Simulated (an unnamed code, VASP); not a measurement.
# Cross-check of W5O (W(100), 5 layers, one monolayer of O on hollow sites) between VASP and the unnamed code

Aim: how closely do two programs agree when they are given the same cell, functional and k mesh? Of the first pair: The structure shown is the start of the unnamed-code relaxation below; VASP solves that cell, so the two are compared at the walk's first step.

Calculated with the unnamed code; plane waves, with VASP 6.6.1 beside it; PBE.

### Step 1. The structure

The cell holds 6 atoms: 5 W and 1 O. Its edges and angles: a = 3.160 Å, b = 3.160 Å, c = 25.320 Å, α = 90.0°, β = 90.0°, γ = 90.0°. Vacuum lies along c.

### Step 2. The unnamed code: relaxation, PBE

The unnamed code runs on its default PAW (the set named soft_2) files.

The two programs are compared at the cell with which this relaxation starts, whose forces are those of its first step.

input.yaml

```yaml
crystal:
  lattice:
    - [3.16, 0.0, 0.0]
    - [0.0, 3.16, 0.0]
    - [0.0, 0.0, 25.32]
  atoms:
    - { symbol: W, position: [0.0, 0.0, 0.3278041074] }
    - { symbol: W, position: [0.5, 0.5, 0.3902053712] }
    - { symbol: W, position: [0.0, 0.0, 0.4526066351] }
    - { symbol: W, position: [0.5, 0.5, 0.5150078989] }
    - { symbol: W, position: [0.0, 0.0, 0.5774091627] }
    - { symbol: O, position: [0.5, 0.5, 0.6053359708] }
kpoints:
  mp_grid: { grid: [8, 8, 1] }
hamiltonian:
  xc: pbe
scf:
  occupations: { method: fermi_dirac, width: 0.1 }
  convergence: { dr2_threshold: 1.0e-08 }
efield:
  axis: 3
  dipole_correction: true
  ramp_position: 0.97
  ramp_width: 0.04
relax:
  f_tol: 0.01
  constraints: [{ sites: [0, 1, 2] }]
output:
  write_potential: true
  write_density: true
  volumetric_format: npy
```

Launch:

```
$ dft run input.yaml --threads 4 --pin off --max-ram 8192MiB --backend cpu --events-out ev --progress --plain --runs-dir out
```

Numbers of over 12 decimals in the logs are rounded to 6 here.

The program printed:

```text
Engine: dft, x86_64-unknown-linux-gnu
Pseudopotentials: kind: paw
Pseudopotential: W, paw, valence charge 14, recommended cutoff 420 eV (normal), W.paw
Pseudopotential: O, paw, valence charge 6, recommended cutoff 420 eV (normal), O.paw
Functional definition: PBE
  parameter kappa = 0.804
  parameter beta = 0.066725
  exchange = pbe_x(kappa = kappa, mu = beta*pi^2/3)
  correlation = pbe_c(beta = beta)
Crystal: 6 atoms, lattice volume = 252.835 Å³
Basis set: ecut = 420 eV, 4957 PW (Γ), exchange–correlation on 48×48×360 points (8 copies of the dense FFT grid, shifted against one another)
Bands: 46, of which v1, the nominal top of the filled ones, is band 38 counted from 1 (37 counted from 0)
Symmetry: 8 space group operations
Space group: P4mm (ITA 99), of the structure as read, at distance tolerance 6.3e-5 Å
k-points: 15 of 64
Non-local potential: W, projectors of the file, l = 0: 3, l = 1: 2, l = 2: 2, l = 3: 1
Non-local potential: O, projectors of the file, l = 0: 2, l = 1: 2, l = 2: 1
PAW form: soft (Blöchl's): semilocal exchange-correlation on the pseudo side does not see the compensation charge
PAW one-centre angular grid: W, 590 points (default); XC on 64 Gauss nodes
PAW one-centre angular grid: O, 110 points (default); XC on 64 Gauss nodes
Initial density: superposition of atomic densities (neutral atoms: chi_scale 0, normalization atom), corrected by the library's trained network
Initial wavefunctions: pseudopotential atomic-orbital guess
Functional: x = pbe(κ = 0.804, μ = 0.219515), c = pbe(β = 0.066725)
SCF iter   1: F=—  HF=-52486.616548 eV  |F-HF|=—  |Δ(HF+E_count)|=         —  Δρ=7.03e-3  dr2=1.41e0  ethr=1.77e-3  p=-0.005 e·Å  D=-3.67e-3 V/Å  ΔV_dip=0.09 eV  dr2_dipole=5.48e-1  V_vac-E_F(+/−)=4.23/4.14 eV  ⟨swp⟩=8.7  Hψ=3381  notcnv=0
efield: sawtooth ramp at fractional position 0.9700 (set: `efield.ramp_position`, or a place that a band, a saddle search or an elastic batch's reference lends), width 0.0400; the density the first Hamiltonian is built on has a dipole p = -0.005 e·Å; the dipole correction subtracts the counter field D = -3.67e-3 V/Å, which shifts the + side's vacuum level by +0.09 eV against the − side's; the planar-averaged density in the ramp window peaks in size at 1.6e-5 e/Å³
preconditioner: auto → LDOS  [metal: Δε(μ)=0.036 eV  Ē_g=5.844 eV  σ=0.100 eV  W_gap=0.09  n_scr=52 (ndim 8)  ℏωp=14.0 eV  f_vac=0.591  D(μ)=5.35/eV (n_scr^D=14)  β→1.0]
SCF iter   2: F=—  HF=-52486.589296 eV  |F-HF|=—  |Δ(HF+E_count)|=   2.73e-2  Δρ=2.95e-3  dr2=8.24e-2  ethr=1.77e-3  p=0.029 e·Å  D=2.04e-2 V/Å  ΔV_dip=-0.52 eV  dr2_dipole=9.63e-3  V_vac-E_F(+/−)=3.72/4.23 eV  ⟨swp⟩=2.1  Hψ=856  notcnv=0
SCF iter   3: F=—  HF=-52486.585624 eV  |F-HF|=—  |Δ(HF+E_count)|=   3.67e-3  Δρ=6.87e-4  dr2=4.81e-3  ethr=1.08e-4  p=0.030 e·Å  D=2.13e-2 V/Å  ΔV_dip=-0.54 eV  dr2_dipole=1.07e-3  V_vac-E_F(+/−)=3.69/4.23 eV  ⟨swp⟩=2.0  Hψ=905  notcnv=0
SCF iter   4: F=—  HF=-52486.585557 eV  |F-HF|=—  |Δ(HF+E_count)|=   6.69e-5  Δρ=2.09e-4  dr2=3.61e-4  ethr=6.33e-6  p=0.032 e·Å  D=2.31e-2 V/Å  ΔV_dip=-0.59 eV  dr2_dipole=1.36e-4  V_vac-E_F(+/−)=3.65/4.23 eV  ⟨swp⟩=2.2  Hψ=947  notcnv=0
SCF iter   5: F=—  HF=-52486.585582 eV  |F-HF|=—  |Δ(HF+E_count)|=   2.47e-5  Δρ=6.53e-5  dr2=1.93e-5  ethr=4.75e-7  p=0.034 e·Å  D=2.41e-2 V/Å  ΔV_dip=-0.61 eV  dr2_dipole=9.93e-7  V_vac-E_F(+/−)=3.62/4.23 eV  ⟨swp⟩=2.5  Hψ=1017  notcnv=0
SCF iter   6: F=—  HF=-52486.585549 eV  |F-HF|=—  |Δ(HF+E_count)|=   3.23e-5  Δρ=2.81e-5  dr2=5.34e-6  ethr=2.54e-8  p=0.034 e·Å  D=2.44e-2 V/Å  ΔV_dip=-0.62 eV  dr2_dipole=6.26e-8  V_vac-E_F(+/−)=3.62/4.23 eV  ⟨swp⟩=2.8  Hψ=1213  notcnv=0
SCF iter   7: F=—  HF=-52486.585628 eV  |F-HF|=—  |Δ(HF+E_count)|=   7.88e-5  Δρ=1.18e-5  dr2=8.93e-7  ethr=7.03e-9  p=0.034 e·Å  D=2.45e-2 V/Å  ΔV_dip=-0.62 eV  dr2_dipole=3.23e-8  V_vac-E_F(+/−)=3.62/4.24 eV  ⟨swp⟩=2.3  Hψ=1026  notcnv=0
SCF iter   8: F=—  HF=-52486.585628 eV  |F-HF|=—  |Δ(HF+E_count)|=   2.76e-7  Δρ=4.67e-6  dr2=1.14e-7  ethr=1.18e-9  p=0.034 e·Å  D=2.45e-2 V/Å  ΔV_dip=-0.62 eV  dr2_dipole=1.20e-9  V_vac-E_F(+/−)=3.61/4.24 eV  ⟨swp⟩=2.1  Hψ=1017  notcnv=0
SCF iter   9: F=-52486.585628 eV  HF=-52486.585628 eV  |F-HF|=2.23e-8  |Δ(HF+E_count)|=   5.99e-8  Δρ=1.32e-6  dr2=5.60e-9  ethr=1.32e-11  p=0.034 e·Å  D=2.45e-2 V/Å  ΔV_dip=-0.62 eV  dr2_dipole=1.17e-12  V_vac-E_F(+/−)=3.61/4.24 eV  ⟨swp⟩=9.9  Hψ=5942  notcnv=0
SCF 1 converged in 9 iterations: F = -52486.585628 eV  dr2 = 5.60e-9
  greatest PAW one-centre occupation: 1.000 electrons in one spin orbital (limit 2), on the W atom at site 0 (counted from 0), in its partial waves of l = 0
relax step   1: F+E_penalty+E_count = -52486.58562849 eV  Δ(F+E_penalty+E_count) = +0.000e0 eV  max|allowed force component| = 5.587e-1 eV/Å  Δτ_max = 0.0000 Å  (9 SCF iters, accepted)
[...]
relax step   3: F+E_penalty+E_count = -52486.60158970 eV  Δ(F+E_penalty+E_count) = -6.964e-3 eV  max|allowed force component| = 4.835e-2 eV/Å  Δτ_max = 0.0183 Å  (8 SCF iters, accepted)
[...]
relax step   4: F+E_penalty+E_count = -52486.60165461 eV  Δ(F+E_penalty+E_count) = -6.491e-5 eV  max|allowed force component| = 7.404e-3 eV/Å  Δτ_max = 0.0043 Å  (7 SCF iters, accepted)
NSCF: frozen V_eff on 15 k-points
the band table was solved once a step of the walk had ended and its energy, with any forces and stress, was formed, with the checks that follow a solve (3182 applications of the Hamiltonian). They found nothing against the state; the energy, forces and stress were not computed again (output.eigenvalues in the input reference)
SCF converged after 7 iterations
Free energy (F): -52486.601655 eV
Harris-Foulkes:  -52486.601655 eV  (|F-HF|=1.41e-8)
Internal energy: -52486.423087 eV  (E = F + TS)
E sigma→0 (E₀):  -52486.512371 eV
Entropy (-TS):   -0.178568 eV (-29.761 meV/atom)
Fermi energy:    4.883610 eV
Dipole field:    D = 0.019925 V/Å  (p = 0.027840 e·Å, saw-weighted, corrected)
Work function:   Φ+ = 3.7428 eV   Φ− = 4.2473 eV
Levels:          The Fermi level and band energies are counted from a zero that moves with the ramp; work functions are not
--- Per-component energies (eV) ---
  E_band       = -1690.281813
  E_kinetic    = 2415.580068
  E_local      = -102492.331428  (includes V_loc(G=0)·N_el)
  E_nonlocal   = 54.914420
  E_hartree    = 50135.423465
  E_xc         = -1402.320656
  E_vxc        = -1279.989449  (∫ρ·V_xc dr)
  E_paw        = -42970.292309  (= ΣΔE_a)
  E_vpaw       = -660.281084  (= ΣTr[D̂ρ^β])
  E_aug_tail   = 0.002087  (compensation charges beyond the density's cutoff)
  E_efield     = 0.000277  (sawtooth field / dipole correction)
  E_vefield    = 0.978017  (∫n·V_field dr)
  E_ewald      = 41772.600989
  E_smearing   = -0.178568  (= −TS)
  E_closure    = 0.000000  (closes the sum)
  Σ components = -52486.601655   (vs F -52486.601655, Δ=0.00e0)
--- Forces (eV/Å), atoms counted from 1 ---
  atom   1  W      0.00000000    -0.00000000     1.21082193
  atom   2  W     -0.00000000     0.00000000    -1.40075479
  atom   3  W      0.00000000    -0.00000000     0.20543707
  atom   4  W     -0.00000000    -0.00000000    -0.00164211
  atom   5  W     -0.00000000     0.00000000    -0.00645334
  atom   6  O     -0.00000000     0.00000000    -0.00740373
  max |Σ_I F_I| component: 5.03e-6 eV/Å
--- Band table (eV; the first three rows and the last of 15) ---
  k-point 0: bands = [... 34 lower, 3.8450, 3.8450, 4.1733, 4.4108, 4.6013, 4.6318, 4.7713, 4.7713, ... 4 higher]
  k-point 1: bands = [... 34 lower, 3.4812, 3.9089, 4.1934, 4.2144, 4.7979, 4.8411, 5.2367, 5.3707, ... 4 higher]
  k-point 2: bands = [... 34 lower, 3.6893, 3.6966, 3.8834, 4.0226, 4.7571, 5.2239, 5.5428, 5.6436, ... 4 higher]
  k-point 14: bands = [... 34 lower, 3.9204, 3.9204, 5.3692, 5.9413, 6.7797, 6.9585, 6.9585, 7.0687, ... 4 higher]
--- Relaxed structure (4 steps of the walk, 4 accepted, 0 SCFs on fresh bases) ---
  F+E_penalty+E_count = -52486.60165461 eV   max|allowed force component| = 7.404e-3 eV/Å
  atoms:
    - { symbol: W, position: [0.0, 0.0, 0.327804] }
    - { symbol: W, position: [0.500000, 0.500000, 0.390205] }
    - { symbol: W, position: [0.0, 0.0, 0.452607] }
    - { symbol: W, position: [0.500000, 0.500000, 0.515798] }
    - { symbol: W, position: [-2.4046973604835722e-18, 0, 0.575864] }
    - { symbol: O, position: [0.500000, 0.500000, 0.605103] }
```

It took 22 s on 4 threads of Intel Xeon at 2.70GHz, shared host; peak memory 0.66 GiB.

### Step 3. VASP: single point, PBE, start cell, pair 1

The same cell, functional, mesh and smearing now go to VASP, with its own data sets.

Lines of VASP's logs that name or quote its potential files are left out.

INCAR

```
SYSTEM = W5O
PREC = Accurate
ENCUT = 520
EDIFF = 1E-06
NELM = 120
ISMEAR = -1
SIGMA = 0.1
LREAL = .FALSE.
ALGO = Normal
GGA = PE
NBANDS = 24
LASPH = .TRUE.
LORBIT = 11
LWAVE = .FALSE.
LCHARG = .FALSE.
ISIF = 2
LDIPOL = .TRUE.
IDIPOL = 3
DIPOL = 0.5 0.5 0.479
LVHAR = .TRUE.
GGA_COMPAT = .FALSE.
NELMDL = -8
KPAR = 2
```

POSCAR

```
W5O
1.0
    3.1600000000      0.0000000000      0.0000000000
    0.0000000000      3.1600000000      0.0000000000
    0.0000000000      0.0000000000     25.3200000000
W O
5 1
Direct
    0.0000000000      0.0000000000      0.3278041074
    0.5000000000      0.5000000000      0.3902053712
    0.0000000000      0.0000000000      0.4526066351
    0.5000000000      0.5000000000      0.5150078989
    0.0000000000      0.0000000000      0.5774091627
    0.5000000000      0.5000000000      0.6053359795
```

KPOINTS

```
Automatic mesh
0
Gamma
8 8 1
0 0 0
```

Potentials, in the order of the species: W and O (PBE family, release 64).

Launch:

```
$ mpirun -np 2 vasp_std
```

The program printed:

```text
[banner, memory and clock lines left out]
running    2 mpi-ranks, on    1 nodes
 distrk:  each k-point on    1 cores,    2 groups
 distr:  one band on    1 cores,    1 groups

 POSCAR found type information on POSCAR W O
 POSCAR found :  2 types and       6 ions
 LDA part: xc-table for (Slater+PW92), standard interpolation
 POSCAR, INCAR and KPOINTS ok, starting setup
 FFT: planning ... GRIDC
 FFT: planning ... GRID_SOFT
 FFT: planning ... GRID
 WAVECAR not read
 entering main loop
       N       E                     dE             d eps       ncg     rms          rms(c)
DAV:   1     0.224448330680E+03    0.22445E+03   -0.13894E+04   720   0.119E+03
DAV:   2    -0.430056711517E+02   -0.26745E+03   -0.25597E+03  1064   0.275E+02
DAV:   3    -0.725136246129E+02   -0.29508E+02   -0.28890E+02   976   0.902E+01
DAV:   4    -0.740745444793E+02   -0.15609E+01   -0.14931E+01  1104   0.189E+01
DAV:   5    -0.741386444324E+02   -0.64100E-01   -0.63371E-01  1048   0.344E+00
DAV:   6    -0.741421053197E+02   -0.34609E-02   -0.34542E-02  1256   0.651E-01
DAV:   7    -0.741422427237E+02   -0.13740E-03   -0.13729E-03  1088   0.932E-02
DAV:   8    -0.741422532587E+02   -0.10535E-04   -0.10530E-04  1048   0.160E-02    0.428E+01
DAV:   9    -0.739272190088E+02    0.21503E+00   -0.86759E+01  1128   0.331E+01    0.253E+01
DAV:  10    -0.206516995850E+03   -0.13259E+03   -0.14723E+03  1416   0.126E+02    0.463E+01
DAV:  11    -0.678814765919E+02    0.13864E+03   -0.79604E+02  1328   0.992E+01    0.187E+01
DAV:  12    -0.733028932718E+02   -0.54214E+01   -0.22299E+02  1160   0.708E+01    0.145E+01
DAV:  13    -0.684203169752E+02    0.48826E+01   -0.35398E+01  1168   0.311E+01    0.741E+00
DAV:  14    -0.682468952222E+02    0.17342E+00   -0.54274E+00  1104   0.119E+01    0.572E+00
[...]
DAV:  36    -0.675712571548E+02    0.74492E-04   -0.58867E-04  1232   0.128E-01    0.127E-01
DAV:  37    -0.675712617961E+02   -0.46414E-05   -0.86941E-05   976   0.477E-02    0.630E-02
DAV:  38    -0.675712750777E+02   -0.13282E-04   -0.44133E-05  1192   0.360E-02    0.468E-02
DAV:  39    -0.675712885226E+02   -0.13445E-04   -0.95583E-06   984   0.171E-02    0.371E-02
DAV:  40    -0.675713110359E+02   -0.22513E-04   -0.58041E-06   816   0.102E-02    0.215E-02
DAV:  41    -0.675713187667E+02   -0.77307E-05   -0.25609E-06   728   0.782E-03    0.145E-02
DAV:  42    -0.675713228999E+02   -0.41332E-05   -0.19625E-06   728   0.538E-03    0.686E-03
DAV:  43    -0.675713234862E+02   -0.58633E-06   -0.68723E-07   680   0.433E-03
   1 F= -.67571323E+02 E0= -.67477257E+02  d E =-.188134E+00
```

From OUTCAR (step 3):

```text
ion  position               nearest neighbor table
   1  0.000  0.000  0.328-   2 2.74   2 2.74   2 2.74   2 2.74   3 3.16
   2  0.500  0.500  0.390-   1 2.74   1 2.74   1 2.74   1 2.74   3 2.74   3 2.74   3 2.74   3 2.74
                             4 3.16
   3  0.000  0.000  0.453-   4 2.74   4 2.74   4 2.74   4 2.74   2 2.74   2 2.74   2 2.74   2 2.74
                             5 3.16   1 3.16
   4  0.500  0.500  0.515-   6 2.29   5 2.74   5 2.74   5 2.74   5 2.74   3 2.74   3 2.74   3 2.74
                             3 2.74   2 3.16
   5  0.000  0.000  0.577-   6 2.34   6 2.34   6 2.34   6 2.34   4 2.74   4 2.74   4 2.74   4 2.74
                             3 3.16
   6  0.500  0.500  0.605-   4 2.29   5 2.34   5 2.34   5 2.34   5 2.34

  LATTYP: Found a simple tetragonal cell.
 ALAT       =     3.1600000000
 C/A-ratio  =     8.0126582278

 Subroutine GETGRP returns: Found  8 space group operations
 (whereof  8 operations were pure point group operations)

The static configuration has the point symmetry C_4v.

 Found     15 irreducible k-points:

   k-points           NKPTS =     15   k-points in BZ     NKDIM =     15   number of bands    NBANDS=     24

   dimension x,y,z NGX =    24 NGY =   24 NGZ =  192
   dimension x,y,z NGXF=    48 NGYF=   48 NGZF=  384

   ENCUT  =  520.0 eV  38.22 Ry    6.18 a.u.   5.88  5.88 47.08*2*pi/ulx,y,z

   NELECT =      36.0000    total number of electrons

 k-points in reciprocal lattice and weights: Automatic mesh
   0.00000000  0.00000000  0.00000000       0.016
   0.12500000  0.00000000  0.00000000       0.062
   0.25000000  0.00000000  0.00000000       0.062
   0.37500000  0.00000000  0.00000000       0.062
   0.50000000  0.00000000  0.00000000       0.031
   0.12500000  0.12500000  0.00000000       0.062
   0.25000000  0.12500000  0.00000000       0.125
   0.37500000  0.12500000  0.00000000       0.125
   0.50000000  0.12500000  0.00000000       0.062
[...]
0.50000000  0.37500000  0.00000000       0.062
   0.50000000  0.50000000  0.00000000       0.016

 dipolmoment           0.000000      0.000000     -0.033036 electrons x Angstroem

 average (electrostatic) potential at core
       1 -45.5075       2 -45.4614       3 -45.7354       4 -45.8129       5 -46.7747
       6 -77.3320

 E-fermi :   0.1722

 k-point     1 :       0.0000    0.0000    0.0000
  band No.  band energies     occupation
    ...
     18      -0.3187      1.98535
     19      -0.1145      1.89238
     20      -0.0527      1.80913
     21       0.0574      1.51819
     22       0.0574      1.51819
     23       0.8375      0.00258
     24       1.4248      0.00001

 k-point     2 :       0.1250    0.0000    0.0000
  band No.  band energies     occupation
    ...
     16      -0.8043      1.99989
     17      -0.5168      1.99797
     18      -0.4415      1.99569
     19       0.0585      1.51440
     20       0.1709      1.00670
     21       0.4852      0.08380
     22       0.6518      0.01638
     23       0.9810      0.00061
     24       0.9896      0.00056

 k-point     3 :       0.2500    0.0000    0.0000
  band No.  band energies     occupation
    ...
     15      -1.0671      1.99999
     16      -1.0078      1.99998
     17      -0.8020      1.99988
     18      -0.6424      1.99942
     19       0.1103      1.29992
     20       0.4807      0.08744
     21       0.7495      0.00620
     22       0.8522      0.00222
     23       1.1504      0.00011
     24       1.3939      0.00001

  Total       -7.7067022     -7.7067022     -3.6647606      0.0000000      0.0000000      0.0000000
  in kB      -48.8361357    -48.8361357    -23.2230003      0.0000000      0.0000000      0.0000000
  external PRESSURE =     -40.2984239 kB  Pullay stress =       0.0000000 kB

  energy-cutoff  :      520.00
  volume of cell :      252.84
      direct lattice vectors                 reciprocal lattice vectors
     3.160000000  0.000000000  0.000000000     0.316455696  0.000000000  0.000000000
     0.000000000  3.160000000  0.000000000     0.000000000  0.316455696  0.000000000
     0.000000000  0.000000000 25.320000000     0.000000000  0.000000000  0.039494471

 POSITION                                       TOTAL-FORCE (eV/Angst)
 -----------------------------------------------------------------------------------
      0.00000      0.00000      8.30000         0.000000      0.000000      1.494439
      1.58000      1.58000      9.88000         0.000000     -0.000000     -1.545342
      0.00000      0.00000     11.46000         0.000000      0.000000      0.177439
      1.58000      1.58000     13.04000         0.000000      0.000000      0.567410
      0.00000      0.00000     14.62000         0.000000      0.000000     -0.655846
      1.58000      1.58000     15.32711         0.000000      0.000000     -0.038100
 -----------------------------------------------------------------------------------
    total drift:                                0.000000      0.000000      0.000176

  FREE ENERGIE OF THE ION-ELECTRON SYSTEM (eV)
  ---------------------------------------------------
  free  energy   TOTEN  =       -67.5713234862 eV

  energy  without entropy=      -67.3831897360  energy(sigma->0) =      -67.47725661

 vacuum level on the upper side and lower side of the slab         3.825         4.423

 total charge
# of ion       s       p       d       tot
------------------------------------------
    1        0.630   0.391   3.987   5.007
    2        0.683   0.694   4.154   5.530
    3        0.672   0.703   4.172   5.546
    4        0.659   0.690   4.247   5.596
    5        0.552   0.476   4.019   5.046
    6        1.577   3.327   0.000   4.904
--------------------------------------------------
tot          4.772   6.281  20.578  31.630

[... 3 further parts left out ...]
```

(Continued in part 2 of 2.)

[Lines on the potential files, build, host, timing and source positions are cut from VASP's logs without a mark.]

[Logs are printed without paths, hosts, clocks, repeated set-up lines and the standing remarks that a program may print on its own settings, such as how far it seeks lower states.]

[Hosts, paths, dates, database ids (printed as entryN), source tags and the programs' standing remarks are cut or masked in the printed files.]

[VASP runs that did not converge can be left out without a line of their own.]
